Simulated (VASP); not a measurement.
# VASP inputs for Al₂BiAs (distorted ordered alloy on zincblende lattice)

INCAR

```
ISMEAR = -1
PREC = Accurate
IBRION = -1
LASPH = .TRUE.
SIGMA = 0.02
NELM = 120
ENCUT = 520
NSW = 0
LWAVE = .FALSE.
LCHARG = .FALSE.
EDIFF = 1E-7
ISIF = 2
GGA = PE
LREAL = .FALSE.
NBANDS = 21
```

KPOINTS

```
KPOINTS created by Atomic Simulation Environment
0
Gamma
6 6 6
0 0 0
```

POSCAR

```
As Bi Al
 1.0000000000000000
     2.1124999999999998    1.1834000000000000    6.9840999999999998
    -2.0533999999999999    1.2620000000000000    6.9523000000000001
     0.0976000000000000   -2.4491999999999998    6.9688999999999997
 As  Bi  Al
   1   1   2
Cartesian
 -1.9028352799999999 -1.1413371600000000 13.9062723200000011
  0.0742162400000001  0.0391656399999999 10.4749141399999992
  0.0654019799999998 -0.0293001199999996 13.2976010500000008
  0.0354786800000000 -0.0572970000000000  2.4815907299999997
```

VASP ran with the recommended PBE PAW datasets (26 valence electrons in the cell).

Predict the results.

gap between bands v and c on the k mesh 0.14 eV; least direct gap on the k mesh 0.14 eV; pressure 3.8 GPa; largest force 1.64 eV/Å.

Run time: the PBE single point behind this (4 atoms in its input) needed 4.4 min on one MPI rank of Intel Xeon 6975P-C. The command was `mpirun -np 1 vasp_std`. The host was shared, so the time is rough.
